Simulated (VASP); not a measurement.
VASP runs on BaGe$_{3}$ (space group P6_3/mmc) share one base input (PBEsol GGA, plane waves, VASP's PBE PAW potentials (set 64)) and change the settings named in each case.

### INCAR
```
SYSTEM=BaGe3
PREC=Accurate; ENCUT=300; LREAL=.FALSE.
LASPH=.TRUE.
EDIFF=1E-6; NELM=100; ALGO=Normal
LMAXMIX=4
ISMEAR=0; SIGMA=0.1
GGA=PS
ISIF=2
LWAVE=.FALSE.; LCHARG=.FALSE.
```

File POSCAR:
```
BaGe3
1
    6.7641250000     0.0000000000     0.0000000000
   -3.3820630000     5.8579040000     0.0000000000
    0.0000000000     0.0000000000     4.9819370000
Ba Ge
2 6
Direct
  0.6666670000   0.3333330000   0.2500000000
  0.3333330000   0.6666670000   0.7500000000
  0.8745750000   0.7491500000   0.7500000000
  0.1254250000   0.2508500000   0.2500000000
  0.1254250000   0.8745750000   0.2500000000
  0.8745750000   0.1254250000   0.7500000000
  0.2508500000   0.1254250000   0.7500000000
  0.7491500000   0.8745750000   0.2500000000
```

File KPOINTS:
```
Automatic mesh
0
Gamma
3 3 4
0 0 0
```

POTCAR, in this order: Ba_sv Ge_d (PBE.64 set). Program: vasp_std.

```json
[
 {"change": "base run", "E(σ→0) (eV/atom)": "-4.6027", "pressure (GPa)": "0.49", "largest force (eV/Å)": "1.127", "−TS (eV)": "-0.0321"},
 {"change": "GGA removed, POTCAR Ba_sv Ge_d (LDA.64 set)", "E(σ→0) (eV/atom)": "-4.8307", "pressure (GPa)": "[?]", "largest force (eV/Å)": "0.979", "−TS (eV)": "[?]"},
 {"change": "GGA_COMPAT = .FALSE., LNONCOLLINEAR = .TRUE., LSORBIT = .TRUE., MAGMOM = 0.0 0.0 0.0 0.0 0.0 0.0 0.0 0.0 0.0 0.0 0.0 0.0 0.0 0.0 0.0 0.0 0.0 0.0 0.0 0.0 0.0 0.0 0.0 0.0, program vasp_ncl", "E(σ→0) (eV/atom)": "-4.6596", "pressure (GPa)": "0.40", "largest force (eV/Å)": "1.127", "−TS (eV)": "-0.0323"},
 {"change": "KPOINTS 2×2×3 Γ-centred mesh", "E(σ→0) (eV/atom)": "-4.6574", "pressure (GPa)": "0.62", "largest force (eV/Å)": "0.396", "−TS (eV)": "-0.0257"}
]
```

Problem. Some entries are withheld; supply them.

Solution. 
- GGA removed, POTCAR Ba_sv Ge_d (LDA.64 set), pressure (GPa): -1.19
- GGA removed, POTCAR Ba_sv Ge_d (LDA.64 set), −TS (eV): -0.0322

Energies of different potentials or functionals have different zeros.  Unless said otherwise, spin-orbit coupling is left out, though it shifts the bands of the heavy elements here. At 300 eV the pressure can carry a Pulay error. The 3×3×4 mesh is too coarse for this metal: between it and 2×2×3 the largest force changes from 1.127 to 0.396 eV/Å, so the forces and absolute energies here aren't converged.

Left out are runs that ran out of time, are held back, or changed the cell or the kind of run, fixed moments of cells without a moment, rows past the twelfth, gaps on odd meshes, pressures of charged cells and columns that move by less than the noise.

The structure comes from a computed database's BaGe3 entry (P6_3/mmc); how it stands against other phases isn't given here. The cell was not relaxed at this level, forces remain on its atoms, its lattice was scaled by up to 2.5 %.
